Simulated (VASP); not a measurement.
Output of a VASP run:

File OSZICAR:
```
...
DAV:   1    -0.207560864988E+02    0.21103E-02   -0.41788E+00  1872   0.960E+00    0.404E-01
DAV:   2    -0.207652768736E+02   -0.91904E-02   -0.11379E-01  2272   0.154E+00    0.177E-01
DAV:   3    -0.207666501018E+02   -0.13732E-02   -0.33468E-02  3064   0.466E-01    0.156E-01
DAV:   4    -0.207640154492E+02    0.26347E-02   -0.12291E-02  2344   0.245E-01    0.495E-02
DAV:   5    -0.207640868614E+02   -0.71412E-04   -0.55991E-04  2232   0.561E-02    0.205E-02
DAV:   6    -0.207640854951E+02    0.13663E-05   -0.46884E-05  1704   0.254E-02
   3 F= -.20764085E+02 E0= -.20760227E+02  d E =-.831317E-02
       N       E                     dE             d eps       ncg     rms          rms(c)
DAV:   1    -0.207371041150E+02    0.26983E-01   -0.16736E+01  1872   0.191E+01    0.806E-01
DAV:   2    -0.207740857459E+02   -0.36982E-01   -0.45882E-01  2288   0.307E+00    0.352E-01
DAV:   3    -0.207795106714E+02   -0.54249E-02   -0.13416E-01  3056   0.955E-01    0.310E-01
DAV:   4    -0.207692735514E+02    0.10237E-01   -0.49708E-02  2432   0.474E-01    0.100E-01
DAV:   5    -0.207695209516E+02   -0.24740E-03   -0.21874E-03  2776   0.114E-01    0.401E-02
DAV:   6    -0.207695134283E+02    0.75233E-05   -0.16929E-04  1928   0.473E-02    0.157E-02
DAV:   7    -0.207695228578E+02   -0.94295E-05   -0.46586E-05  1760   0.214E-02
   4 F= -.20769523E+02 E0= -.20765827E+02  d E =-.137505E-01
       N       E                     dE             d eps       ncg     rms          rms(c)
DAV:   1    -0.207690879395E+02    0.42549E-03   -0.25878E-01  1888   0.238E+00    0.996E-02
DAV:   2    -0.207696662560E+02   -0.57832E-03   -0.71064E-03  2304   0.385E-01    0.443E-02
DAV:   3    -0.207697412482E+02   -0.74992E-04   -0.21198E-03  3040   0.122E-01    0.384E-02
DAV:   4    -0.207695852920E+02    0.15596E-03   -0.73126E-04  1776   0.675E-02    0.124E-02
DAV:   5    -0.207695904030E+02   -0.51111E-05   -0.36208E-05  1760   0.166E-02
   5 F= -.20769590E+02 E0= -.20765912E+02  d E =-.138181E-01
       N       E                     dE             d eps       ncg     rms          rms(c)
DAV:   1    -0.207692534095E+02    0.33188E-03   -0.59980E-01  1872   0.363E+00    0.151E-01
DAV:   2    -0.207704484317E+02   -0.11950E-02   -0.15111E-02  2048   0.578E-01    0.577E-02
DAV:   3    -0.207704932220E+02   -0.44790E-04   -0.78526E-04  2856   0.877E-02    0.230E-02
DAV:   4    -0.207705538397E+02   -0.60618E-04   -0.52858E-04  1976   0.582E-02    0.239E-02
DAV:   5    -0.207704884371E+02    0.65403E-04   -0.25095E-04  1632   0.387E-02    0.620E-03
DAV:   6    -0.207704911264E+02   -0.26893E-05   -0.14451E-05  1632   0.870E-03
   6 F= -.20770491E+02 E0= -.20766804E+02  d E =-.900723E-03
       N       E                     dE             d eps       ncg     rms          rms(c)
DAV:   1    -0.207607931348E+02    0.96953E-02   -0.54011E+00  1872   0.109E+01    0.453E-01
DAV:   2    -0.207715975391E+02   -0.10804E-01   -0.13653E-01  1984   0.174E+00    0.172E-01
DAV:   3    -0.207720301711E+02   -0.43263E-03   -0.73395E-03  2856   0.269E-01    0.706E-02
DAV:   4    -0.207725648785E+02   -0.53471E-03   -0.55262E-03  2584   0.187E-01    0.748E-02
DAV:   5    -0.207719410051E+02    0.62387E-03   -0.23903E-03  2136   0.113E-01    0.193E-02
DAV:   6    -0.207719600956E+02   -0.19090E-04   -0.14029E-04  1784   0.248E-02    0.617E-03
DAV:   7    -0.207719585980E+02    0.14976E-05   -0.13487E-05  1520   0.137E-02
   7 F= -.20771959E+02 E0= -.20768240E+02  d E =-.236819E-02
```

**OUTCAR**
```
------------------------ aborting loop because EDIFF is reached ----------------------------------------
  FORCE on cell =-STRESS in cart. coord.  units (eV):
  Direction    XX          YY          ZZ          XY          YZ          ZX
  --------------------------------------------------------------------------------------
  Total       -1.1117998     -1.8633037     -0.3861752      0.4201031      0.1361990      0.3045502
  in kB       -1.7588280     -2.9476805     -0.6109156      0.6645883      0.2154621      0.4817876
  external PRESSURE =      -1.7724747 kB  Pullay stress =       0.0000000 kB
  volume of cell :     1012.78
      direct lattice vectors                 reciprocal lattice vectors
     6.766559913  0.000000000  0.000000000     0.147785583 -0.132183440  0.000000000
     4.511040272  5.043496475  0.000000000     0.000000000  0.198275146  0.000000000
     0.000000000  0.000000000 29.676600719     0.000000000  0.000000000  0.033696582
 POSITION                                       TOTAL-FORCE (eV/Angst)
 -----------------------------------------------------------------------------------
      3.91020      1.74869      8.09530        -0.021980     -0.009830      0.002485
      7.31471      3.27124      9.32540         0.002544      0.001138      0.003541
     10.72289      4.79542     10.47226        -0.006872     -0.003073      0.008489
      2.84284      1.27136     11.72202         0.004129      0.001847      0.010155
      6.20510      2.77500     12.97077        -0.002896     -0.001295      0.020341
      9.58321      4.28574     14.20973         0.011500      0.005143      0.000713
      1.69439      0.75775     15.46687        -0.011500     -0.005143     -0.000713
      5.07250      2.26849     16.70583         0.002896      0.001295     -0.020341
      8.43476      3.77214     17.95458        -0.004129     -0.001847     -0.010155
      0.55471      0.24807     19.20434         0.006872      0.003073     -0.008489
      3.96289      1.77226     20.35120        -0.002544     -0.001138     -0.003541
      7.36740      3.29480     21.58131         0.021980      0.009830     -0.002485
 -----------------------------------------------------------------------------------
    total drift:                                0.000000      0.000000     -0.000000
  FREE ENERGIE OF THE ION-ELECTRON SYSTEM (eV)
  ---------------------------------------------------
  free  energy   TOTEN  =       -20.7719585980 eV

  energy  without entropy=      -20.7608014105  energy(sigma->0) =      -20.76823954

 reached required accuracy - stopping structural energy minimisation
```
(Selected blocks of OUTCAR.)

File POSCAR:
```
Ca(210) slab
1
    6.7665599128    -0.0000000000    -0.0000000000
    4.5110402719     5.0434964749     0.0000000000
    0.0000000000     0.0000000000    29.6766007185
Ca
12
Direct
  0.3500000000   0.3500000000   0.2710420000
  0.6500000000   0.6500000000   0.3126710000
  0.9500000000   0.9500000000   0.3542990000
  0.2500000000   0.2500000000   0.3959280000
  0.5500000000   0.5500000000   0.4375570000
  0.8500000000   0.8500000000   0.4791860000
  0.1500000000   0.1500000000   0.5208140000
  0.4500000000   0.4500000000   0.5624430000
  0.7500000000   0.7500000000   0.6040720000
  0.0500000000   0.0500000000   0.6457010000
  0.3500000000   0.3500000000   0.6873290000
  0.6500000000   0.6500000000   0.7289580000
```

**Question.** Write an INCAR and KPOINTS that could have produced this output.

**Answer.** This is not unique; one that fits is the input of the run itself, PBE GGA, plane waves, VASP's PBE PAW potentials (set 64).

### KPOINTS
```
Automatic mesh
0
Gamma
6 6 1
0 0 0
```

### INCAR
```
ALGO=Normal
DIPOL=0.5 0.5 0.5
EDIFF=1E-5
EDIFFG=-0.03
ENCUT=400
GGA=PE
IBRION=2
IDIPOL=3
ISIF=2
ISMEAR=1
LASPH=.TRUE.
LCHARG=.FALSE.
LDIPOL=.TRUE.
LREAL=.FALSE.
LWAVE=.TRUE.
NELM=100
NELMIN=4
NSW=50
PREC=Normal
SIGMA=0.1
SYSTEM=Ca(210) slab
```

POTCAR, in this order: Ca_sv (PBE.64 set). Program: vasp_std.

The cell is a thin slab with vacuum, built from Ca (fcc): (210) face.
